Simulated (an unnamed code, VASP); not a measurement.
# Cross-check of MoS2 between VASP and the unnamed code, part 2 of 3

Wanted: the spread between two codes on one cell, functional and k mesh. The cell is taken from a series of runs on this material, whose earlier steps may have relaxed, scaled, displaced or heated it; both programs get it as it stands.

VASP 6.6.1 and the unnamed code.

So far: The starting structure; the unnamed code: zone-centre phonons, PBEsol, pair 1.

## Step 3: VASP: zone-centre phonons, PBEsol, pair 1

Level of this step: PBEsol, no spin polarisation; plane waves and PAW (Mo_sv, S) (VASP).

The same cell, functional and mesh now go to VASP, with its own data sets.

Lines of VASP's logs that name or quote its potential files are left out.

Contents of INCAR:

```
SYSTEM = MoS2
PREC = Accurate
ENCUT = 500
EDIFF = 1E-08
NELM = 120
ISMEAR = 0
SIGMA = 0.01
LREAL = .FALSE.
ALGO = Normal
GGA = PS
NBANDS = 19
LASPH = .TRUE.
LORBIT = 11
LWAVE = .FALSE.
LCHARG = .FALSE.
ISIF = 2
IBRION = 8
GGA_COMPAT = .FALSE.
EFERMI = MIDGAP
NELMDL = -8
KPAR = 2
```

Contents of POSCAR:

```
MoS2
1.0
    3.1406000642      0.0000000000      0.0000000000
   -1.5703000321      2.6382442555      0.0000000000
    0.0000000000      0.0000000000     30.0000000000
Mo S
1 2
Direct
    0.3319996360      0.6639992721      0.3333333333
    0.6673335153      0.3346670307      0.3858317814
    0.6673335153      0.3346670307      0.2808348852
```

Contents of KPOINTS:

```
Automatic mesh
0
Gamma
12 12 1
0 0 0
```

The projector-augmented-wave data sets are Mo_sv and S (PBE family, release 64).

Started as:

```
> mpirun -np 2 vasp_std
```

Numbers of over 12 decimals in the logs are rounded to 6 here.

What it wrote:

```text
[banner, memory and clock lines left out]
running    2 mpi-ranks, on    1 nodes
 distrk:  each k-point on    1 cores,    2 groups
 distr:  one band on    1 cores,    1 groups

 POSCAR found type information on POSCAR MoS
 POSCAR found :  2 types and       3 ions
|                                                                             |
|               ----> ADVICE to this user running VASP <----                  |
|                                                                             |
|     You enforced a specific xc type in the INCAR file but a different       |
|     [... a line on the potential file left out ...]
|     I HOPE YOU KNOW WHAT YOU ARE DOING!                                     |
|                                                                             |

 LDA part: xc-table for (Slater+PW92), standard interpolation
 POSCAR, INCAR and KPOINTS ok, starting setup
 FFT: planning ... GRIDC
 FFT: planning ... GRID_SOFT
 FFT: planning ... GRID
 WAVECAR not read
 entering main loop
       N       E                     dE             d eps       ncg     rms          rms(c)
DAV:   1     0.150438962707E+03    0.15044E+03   -0.12786E+04  2322   0.100E+03
DAV:   2    -0.126673656290E+02   -0.16311E+03   -0.15885E+03  2353   0.219E+02
DAV:   3    -0.246455285564E+02   -0.11978E+02   -0.11928E+02  2211   0.560E+01
DAV:   4    -0.247917970155E+02   -0.14627E+00   -0.14598E+00  2154   0.689E+00
DAV:   5    -0.247949301204E+02   -0.31331E-02   -0.31327E-02  2192   0.962E-01
DAV:   6    -0.247950438180E+02   -0.11370E-03   -0.11370E-03  2182   0.164E-01
DAV:   7    -0.247950494148E+02   -0.55967E-05   -0.55966E-05  2241   0.321E-02
DAV:   8    -0.247950497240E+02   -0.30922E-06   -0.30913E-06  2209   0.695E-03    0.271E+01
DAV:   9    -0.237417955512E+02    0.10533E+01   -0.89955E+00  1749   0.193E+01    0.918E+00
DAV:  10    -0.236061926289E+02    0.13560E+00   -0.47853E+00  1787   0.126E+01    0.631E+00
DAV:  11    -0.233921023722E+02    0.21409E+00   -0.11493E+00  1809   0.663E+00    0.169E+00
DAV:  12    -0.233922820614E+02   -0.17969E-03   -0.42659E-02  1975   0.126E+00    0.976E-01
DAV:  13    -0.233875643202E+02    0.47177E-02   -0.23247E-02  1845   0.101E+00    0.118E-01
DAV:  14    -0.233872892733E+02    0.27505E-03   -0.87970E-04  1907   0.208E-01    0.634E-02
[...]
DAV:  23    -0.233879133472E+02   -0.94055E-05   -0.27833E-07  1774   0.159E-03    0.301E-04
DAV:  24    -0.233879182978E+02   -0.49505E-05   -0.12680E-07  1909   0.816E-04    0.321E-04
DAV:  25    -0.233879204553E+02   -0.21576E-05   -0.32308E-08  1846   0.442E-04    0.332E-04
DAV:  26    -0.233879214467E+02   -0.99133E-06   -0.11901E-08  1743   0.418E-04    0.993E-05
DAV:  27    -0.233879216988E+02   -0.25218E-06   -0.80684E-10  1548   0.124E-04    0.747E-05
DAV:  28    -0.233879217547E+02   -0.55829E-07    0.37168E-10  1242   0.658E-05    0.298E-05
DAV:  29    -0.233879217688E+02   -0.14110E-07    0.62150E-10  1147   0.286E-05    0.845E-06
DAV:  30    -0.233879217706E+02   -0.18558E-08    0.64850E-10  1039   0.174E-05
   1 F= -.23387922E+02 E0= -.23387922E+02  d E =0.000000E+00
 Linear response reoptimize wavefunctions to high precision
DAV:   1    -0.233879217718E+02   -0.11573E-08    0.66903E-10  1177   0.101E-05
DAV:   2    -0.233879217718E+02   -0.21828E-10    0.66790E-10  1132   0.336E-06
 Linear response DOF=           6
 Linear response progress:
  Degree of freedom:   1/  6
       N       E                     dE             d eps       ncg     rms          rms(c)
RMM:   1    -0.767394545478E+00   -0.76739E+00    0.36396E+00  3095   0.202E+01
RMM:   2    -0.563219917991E+00    0.20417E+00   -0.27265E-01  4234   0.349E+00    0.193E-01
RMM:   3    -0.562176147077E+00    0.10438E-02   -0.75106E-03  5320   0.530E-01    0.106E-01
RMM:   4    -0.560947723313E+00    0.12284E-02   -0.83377E-04  6118   0.180E-01    0.348E-02
RMM:   5    -0.560797222192E+00    0.15050E-03   -0.83477E-05  6362   0.525E-02    0.708E-03
RMM:   6    -0.560873454329E+00   -0.76232E-04   -0.11159E-05  5875   0.176E-02    0.192E-03
RMM:   7    -0.560902146645E+00   -0.28692E-04   -0.11826E-05  6206   0.702E-03    0.105E-03
[...]
RMM:  13    -0.560911406744E+00    0.83045E-07   -0.83340E-08  6186   0.176E-04    0.710E-06
RMM:  14    -0.560911568641E+00   -0.16190E-06   -0.18333E-07  6178   0.126E-04    0.341E-06
RMM:  15    -0.560911640262E+00   -0.71622E-07   -0.12493E-07  6578   0.918E-05    0.197E-06
RMM:  16    -0.560911656531E+00   -0.16268E-07   -0.37505E-09  6659   0.717E-05    0.211E-06
RMM:  17    -0.560911678133E+00   -0.21602E-07   -0.33684E-08  6085   0.614E-05    0.211E-06
RMM:  18    -0.560911711719E+00   -0.33586E-07   -0.16239E-08  6212   0.565E-05    0.895E-07
RMM:  19    -0.560911743536E+00   -0.31817E-07   -0.95891E-09  6326   0.533E-05    0.305E-07
RMM:  20    -0.560911737855E+00    0.56813E-08   -0.74601E-09  4900   0.501E-05    0.212E-07
 first order change of Fermi-energy   0.62331E-03
 force on displaced ion       1 direction 1 : -21.353  -0.006   0.000
 Linear response progress:
  Degree of freedom:   2/  6
       N       E                     dE             d eps       ncg     rms          rms(c)
RMM:   1    -0.760855314366E+00   -0.76086E+00    0.37259E+00  1796   0.203E+01
RMM:   2    -0.558060896936E+00    0.20279E+00   -0.27538E-01  2469   0.349E+00    0.199E-01
[...]
RMM:   5    -0.771164570587E+00    0.32326E-03   -0.44984E-06  3537   0.469E-02    0.954E-03
RMM:   6    -0.771250679242E+00   -0.86109E-04   -0.12250E-05  3202   0.149E-02    0.246E-03
RMM:   7    -0.771279500749E+00   -0.28822E-04   -0.96298E-06  3189   0.538E-03    0.140E-03
RMM:   8    -0.771281432771E+00   -0.19320E-05    0.60871E-07  3254   0.212E-03    0.591E-04
RMM:   9    -0.771280177505E+00    0.12553E-05   -0.17369E-07  3359   0.103E-03    0.246E-04
RMM:  10    -0.771281124691E+00   -0.94719E-06   -0.77195E-07  3352   0.536E-04    0.110E-04
RMM:  11    -0.771281370893E+00   -0.24620E-06    0.31041E-07  3242   0.357E-04    0.564E-05
RMM:  12    -0.771280807266E+00    0.56363E-06   -0.66730E-07  3133   0.261E-04    0.303E-05
RMM:  13    -0.771281028777E+00   -0.22151E-06    0.36256E-08  3161   0.178E-04    0.171E-05
RMM:  14    -0.771281192324E+00   -0.16355E-06    0.18459E-07  3121   0.136E-04    0.121E-05
RMM:  15    -0.771281146090E+00    0.46234E-07    0.33761E-07  3344   0.836E-05    0.414E-06
RMM:  16    -0.771281203018E+00   -0.56928E-07    0.27091E-07  3137   0.851E-05    0.341E-06
RMM:  17    -0.771281172111E+00    0.30907E-07    0.43922E-07  3108   0.741E-05    0.131E-06
RMM:  18    -0.771281178201E+00   -0.60900E-08    0.25570E-07  3071   0.647E-05    0.147E-06
RMM:  19    -0.771281183019E+00   -0.48179E-08    0.44184E-07  3031   0.621E-05    0.599E-07
RMM:  20    -0.771281188361E+00   -0.53423E-08   -0.43970E-07  3010   0.571E-05    0.507E-07
RMM:  21    -0.771281187067E+00    0.12942E-08    0.36939E-07  3023   0.575E-05    0.264E-07
RMM:  22    -0.771281191787E+00   -0.47202E-08   -0.97207E-08  2892   0.544E-05    0.164E-07
 first order change of Fermi-energy  -0.52440E-03
 force on displaced ion       1 direction 3 :   0.000  -0.003 -32.285
 Linear response progress:
  Degree of freedom:   4/  6
       N       E                     dE             d eps       ncg     rms          rms(c)
RMM:   1    -0.104427012611E+00   -0.10443E+00   -0.12782E-01  6955   0.177E+00
RMM:   2    -0.902127110520E-01    0.14214E-01   -0.11303E-02  4753   0.550E-01    0.125E-01
RMM:   3    -0.905677460404E-01   -0.35503E-03   -0.46175E-04  4854   0.123E-01    0.710E-02
RMM:   4    -0.908257208032E-01   -0.25797E-03   -0.68985E-05  4915   0.498E-02    0.139E-02
RMM:   5    -0.908070948576E-01    0.18626E-04   -0.34788E-06  5238   0.108E-02    0.581E-03
RMM:   6    -0.907855332231E-01    0.21562E-04   -0.57854E-07  5108   0.401E-03    0.188E-03
RMM:   7    -0.907953826429E-01   -0.98494E-05   -0.14358E-07  5034   0.141E-03    0.547E-04
RMM:   8    -0.907952792814E-01    0.10336E-06    0.38448E-10  5277   0.379E-04    0.193E-04
RMM:   9    -0.907949220164E-01    0.35726E-06    0.55976E-08  5203   0.122E-04    0.883E-05
RMM:  10    -0.907943049829E-01    0.61703E-06   -0.12407E-08  4974   0.116E-04    0.127E-05
RMM:  11    -0.907944135145E-01   -0.10853E-06   -0.36975E-08  5545   0.606E-05    0.494E-06
RMM:  12    -0.907944538903E-01   -0.40376E-07   -0.32949E-08  5217   0.485E-05    0.113E-06
RMM:  13    -0.907944525306E-01    0.13596E-08    0.33493E-08  5169   0.446E-05    0.508E-07
 first order change of Fermi-energy  -0.27043E-03
 force on displaced ion       2 direction 1 : -10.178   0.002  -0.001
 Linear response progress:
  Degree of freedom:   5/  6
       N       E                     dE             d eps       ncg     rms          rms(c)
RMM:   1    -0.102596820844E+00   -0.10260E+00   -0.12407E-01  4005   0.177E+00
RMM:   2    -0.890031713219E-01    0.13594E-01   -0.11191E-02  2717   0.543E-01    0.124E-01
RMM:   3    -0.893511121668E-01   -0.34794E-03   -0.49085E-04  2794   0.122E-01    0.713E-02
RMM:   4    -0.896091327350E-01   -0.25802E-03   -0.69090E-05  2853   0.496E-02    0.142E-02
RMM:   5    -0.895932547310E-01    0.15878E-04   -0.52048E-06  2785   0.139E-02    0.851E-03
RMM:   6    -0.895747721321E-01    0.18483E-04   -0.14340E-06  2680   0.717E-03    0.308E-03
RMM:   7    -0.895686773474E-01    0.60948E-05   -0.20893E-07  3046   0.271E-03    0.137E-03
RMM:   8    -0.895757800377E-01   -0.71027E-05   -0.53872E-08  2859   0.996E-04    0.419E-04
RMM:   9    -0.895768092019E-01   -0.10292E-05    0.31145E-08  3078   0.328E-04    0.746E-05
RMM:  10    -0.895763296835E-01    0.47952E-06    0.30728E-08  2938   0.116E-04    0.372E-05
RMM:  11    -0.895759264691E-01    0.40321E-06   -0.28155E-08  2944   0.895E-05    0.113E-05
RMM:  12    -0.895760465304E-01   -0.12006E-06   -0.10696E-07  3007   0.521E-05    0.425E-06
RMM:  13    -0.895760421471E-01    0.43832E-08   -0.60776E-09  3110   0.429E-05    0.146E-06
 first order change of Fermi-energy  -0.14591E+00
 force on displaced ion       2 direction 2 :   0.000 -10.518  -0.455
 Linear response progress:
  Degree of freedom:   6/  6
       N       E                     dE             d eps       ncg     rms          rms(c)
RMM:   1    -0.178358976846E+00   -0.17836E+00   -0.12347E-01  4107   0.190E+00
RMM:   2    -0.160455692985E+00    0.17903E-01   -0.14400E-02  2779   0.609E-01    0.385E-01
RMM:   3    -0.160566714091E+00   -0.11102E-03   -0.10775E-03  2636   0.184E-01    0.284E-01
RMM:   4    -0.160805881504E+00   -0.23917E-03   -0.48437E-04  2579   0.131E-01    0.654E-02
RMM:   5    -0.160727574422E+00    0.78307E-04   -0.23692E-04  2548   0.904E-02    0.301E-02
RMM:   6    -0.160738374325E+00   -0.10800E-04   -0.11341E-05  2745   0.220E-02    0.622E-03
RMM:   7    -0.160738719955E+00   -0.34563E-06   -0.68800E-07  2971   0.585E-03    0.324E-03
RMM:   8    -0.160741389234E+00   -0.26693E-05   -0.10838E-07  2889   0.136E-03    0.149E-03
RMM:   9    -0.160745455364E+00   -0.40661E-05    0.68724E-08  2840   0.761E-04    0.617E-04
RMM:  10    -0.160748572085E+00   -0.31167E-05    0.99501E-08  2939   0.447E-04    0.179E-04
RMM:  11    -0.160750751276E+00   -0.21792E-05    0.92317E-08  2863   0.461E-04    0.216E-04
RMM:  12    -0.160752323366E+00   -0.15721E-05    0.38827E-08  2944   0.297E-04    0.693E-05
RMM:  13    -0.160753529731E+00   -0.12064E-05    0.99359E-08  3006   0.205E-04    0.461E-05
RMM:  14    -0.160753605567E+00   -0.75835E-07    0.47429E-08  3032   0.147E-04    0.319E-05
RMM:  15    -0.160753647425E+00   -0.41859E-07    0.52472E-08  3132   0.131E-04    0.170E-05
RMM:  16    -0.160753696584E+00   -0.49159E-07   -0.14547E-09  3215   0.905E-05    0.694E-06
RMM:  17    -0.160753704428E+00   -0.78445E-08    0.42544E-08  3060   0.692E-05    0.545E-06
 first order change of Fermi-energy  -0.26748E+00
 force on displaced ion       2 direction 3 :   0.000  -0.460 -17.892
 Linear response finished
```

From OUTCAR (step 3):

```text
ion  position               nearest neighbor table
   1  0.332  0.664  0.333-   3 2.37   2 2.37   3 2.39   3 2.39   2 2.39   2 2.39
   2  0.667  0.335  0.386-   1 2.37   1 2.39   1 2.39
   3  0.667  0.335  0.281-   1 2.37   1 2.39   1 2.39

  LATTYP: Found a base centered orthorhombic cell.
 ALAT       =     3.1406000642
 B/A-ratio  =     1.6800892833
 C/A-ratio  =     9.5523146490

 Subroutine GETGRP returns: Found  4 space group operations
 (whereof  2 operations were pure point group operations)

The static configuration has the point symmetry C_1h.
 The point group associated with its full space group is C_2v.

 Found     43 irreducible k-points:

   k-points           NKPTS =     43   k-points in BZ     NKDIM =     43   number of bands    NBANDS=     19

   dimension x,y,z NGX =    24 NGY =   24 NGZ =  224
   dimension x,y,z NGXF=    48 NGYF=   48 NGZF=  448

   ENCUT  =  500.0 eV  36.75 Ry    6.06 a.u.   5.73  5.60 54.70*2*pi/ulx,y,z

   NELECT =      26.0000    total number of electrons

 k-points in reciprocal lattice and weights: Automatic mesh
   0.00000000  0.00000000  0.00000000       0.007
   0.08333333  0.00000000  0.00000000       0.028
   0.16666667  0.00000000  0.00000000       0.028
   0.25000000 -0.00000000  0.00000000       0.028
   0.33333333  0.00000000  0.00000000       0.028
   0.41666667  0.00000000  0.00000000       0.028
   0.50000000 -0.00000000  0.00000000       0.014
   0.00000000  0.08333333  0.00000000       0.014
   0.08333333  0.08333333  0.00000000       0.028
[...]
0.16666667  0.41666667  0.00000000       0.014
   0.00000000  0.50000000  0.00000000       0.007

 average (electrostatic) potential at core
       1 -84.3451       2 -94.4268       3 -94.4268

  Total        0.5517783      2.4164533     -0.0248636      0.0000000      0.0000000      0.0000000
  in kB        3.5565287     15.5754318     -0.1602605      0.0000000      0.0000000      0.0000000
  external PRESSURE =       6.3239000 kB  Pullay stress =       0.0000000 kB

  energy-cutoff  :      500.00
  volume of cell :      248.57
      direct lattice vectors                 reciprocal lattice vectors
     3.140600064  0.000000000  0.000000000     0.318410488  0.189519981  0.000000000
    -1.570300032  2.638244256  0.000000000     0.000000000  0.379039961  0.000000000
     0.000000000  0.000000000 30.000000000     0.000000000  0.000000000  0.033333333

 POSITION                                       TOTAL-FORCE (eV/Angst)
 -----------------------------------------------------------------------------------
     -0.00000      1.75179     10.00000        -0.000000      0.000776      0.000000
      1.57030      0.88293     11.57495         0.000000     -0.000388     -0.000274
      1.57030      0.88293      8.42505         0.000000     -0.000388      0.000274
 -----------------------------------------------------------------------------------
    total drift:                                0.000000     -0.000058      0.000013

 Eigenvectors and eigenvalues of the dynamical matrix
 ----------------------------------------------------

   1 f  =   14.334744 THz    90.067850 2PiTHz  478.155575 cm-1    59.283709 meV
             X         Y         Z           dx          dy          dz
     -0.000000  1.751792 10.000000     0.000000   -0.000000   -0.632476
      1.570300  0.882933 11.574953    -0.000000    0.026905    0.547049
      1.570300  0.882933  8.425047    -0.000000   -0.026905    0.547049

   2 f  =   12.298538 THz    77.273992 2PiTHz  410.235063 cm-1    50.862643 meV
             X         Y         Z           dx          dy          dz
     -0.000000  1.751792 10.000000     0.000000   -0.228376    0.000000
      1.570300  0.882933 11.574953    -0.000000    0.197724    0.659415
      1.570300  0.882933  8.425047    -0.000000    0.197724   -0.659415

   3 f  =   11.800160 THz    74.142589 2PiTHz  393.610953 cm-1    48.801517 meV
             X         Y         Z           dx          dy          dz
     -0.000000  1.751792 10.000000    -0.000000   -0.590321   -0.000000
      1.570300  0.882933 11.574953     0.000000    0.510479   -0.255289
      1.570300  0.882933  8.425047     0.000000    0.510479    0.255289

   4 f  =   11.646659 THz    73.178116 2PiTHz  388.490722 cm-1    48.166689 meV
             X         Y         Z           dx          dy          dz
     -0.000000  1.751792 10.000000    -0.633248    0.000000   -0.000000
      1.570300  0.882933 11.574953     0.547264   -0.000000    0.000000
      1.570300  0.882933  8.425047     0.547264   -0.000000   -0.000000

   5 f  =    8.703698 THz    54.686949 2PiTHz  290.324125 cm-1    35.995588 meV
             X         Y         Z           dx          dy          dz
     -0.000000  1.751792 10.000000     0.000000   -0.000000   -0.024135
      1.570300  0.882933 11.574953    -0.000000   -0.706595    0.020800
      1.570300  0.882933  8.425047     0.000000    0.706595    0.020800

   6 f  =    8.596113 THz    54.010973 2PiTHz  286.735475 cm-1    35.550652 meV
             X         Y         Z           dx          dy          dz
     -0.000000  1.751792 10.000000    -0.000000   -0.000000    0.000000
      1.570300  0.882933 11.574953     0.707107   -0.000000   -0.000000
      1.570300  0.882933  8.425047    -0.707107    0.000000    0.000000

   7 f/i=    0.000805 THz     0.005056 2PiTHz    0.026843 cm-1     0.003328 meV
             X         Y         Z           dx          dy          dz
     -0.000000  1.751792 10.000000     0.000000    0.000000   -0.774204
      1.570300  0.882933 11.574953     0.000000    0.000048   -0.447554
      1.570300  0.882933  8.425047     0.000000   -0.000048   -0.447554

   8 f/i=    0.002422 THz     0.015215 2PiTHz    0.080776 cm-1     0.010015 meV
             X         Y         Z           dx          dy          dz
     -0.000000  1.751792 10.000000    -0.000000   -0.774187   -0.000000
      1.570300  0.882933 11.574953    -0.000000   -0.447568    0.000140
      1.570300  0.882933  8.425047    -0.000000   -0.447568   -0.000140

   9 f/i=    0.004264 THz     0.026790 2PiTHz    0.142224 cm-1     0.017634 meV
             X         Y         Z           dx          dy          dz
     -0.000000  1.751792 10.000000     0.773949   -0.000000    0.000000
      1.570300  0.882933 11.574953     0.447774   -0.000000    0.000000
      1.570300  0.882933  8.425047     0.447774   -0.000000    0.000000

 ELASTIC MODULI CONTR FROM IONIC RELAXATION (kBar)
 Direction    XX          YY          ZZ          XY          YZ          ZX
 --------------------------------------------------------------------------------
 XX         -99.7089    -63.3614   -230.6745     -0.0000     -0.0000     -0.0000
 YY         -63.3614    -93.0640   -217.5393     -0.0000     -0.0000     -0.0000
 ZZ        -230.6745   -217.5393   -629.0100     -0.0000     -0.0000     -0.0000
 XY          -0.0000     -0.0000     -0.0000     -9.1628     -0.0000     -0.0000
 YZ          -0.0000     -0.0000     -0.0000     -0.0000   -336.9518      0.0000
 ZX          -0.0000     -0.0000     -0.0000     -0.0000      0.0000   -281.7476
 --------------------------------------------------------------------------------
```

This run has no spin polarisation, so a moment on Mo, if there is one, isn't seen. The gap is read on the k-mesh alone, so it is an upper bound where the band edges lie off the mesh. Energies printed during the response cycles are not total energies of the cell. The PAW data sets were made with PBE, which is usual practice but a small mismatch for other functionals.

## Step 4: Differences

Known differences besides the potentials themselves: fixed occupations in the unnamed code, narrow Gaussian smearing in VASP; the unnamed code cuts the interaction across the vacuum, VASP repeats the sheet without a dipole correction; the cutoff is 420 eV in the unnamed code and 500 eV in VASP; the unnamed code makes its cores anew for this functional, VASP keeps those of its PBE data sets. Total energies have different zeros and are not compared.

The two programs side by side:

| quantity | unnamed code | VASP | difference |
| --- | --- | --- | --- |
| optical mode 1 (cm⁻¹) | 287.2 | 286.7 | +0.16 % |
| optical mode 2 (cm⁻¹) | 290.6 | 290.3 | +0.09 % |
| optical mode 3 (cm⁻¹) | 388.7 | 388.5 | +0.06 % |
| optical mode 4 (cm⁻¹) | 394.0 | 393.6 | +0.09 % |
| optical mode 5 (cm⁻¹) | 410.8 | 410.2 | +0.14 % |
| optical mode 6 (cm⁻¹) | 478.2 | 478.2 | +0.00 % |

Modes are paired by rising frequency, not by their patterns, so a pair may set unlike modes beside each other; they are those without the splitting of longitudinal modes. Where the cell holds vacuum, a pressure given here is an average over it and none of the material.

(Continued in part 3 of 3.)

[Lines on the potential files, build, host, timing and source positions are cut from VASP's logs without a mark.]

[Logs are printed without paths, hosts, clocks, repeated set-up lines and the standing remarks that a program may print on its own settings, such as how far it seeks lower states.]

[Hosts, paths, dates, database ids (printed as entryN), source tags and the programs' standing remarks are cut or masked in the printed files.]

[VASP runs that did not converge can be left out without a line of their own.]
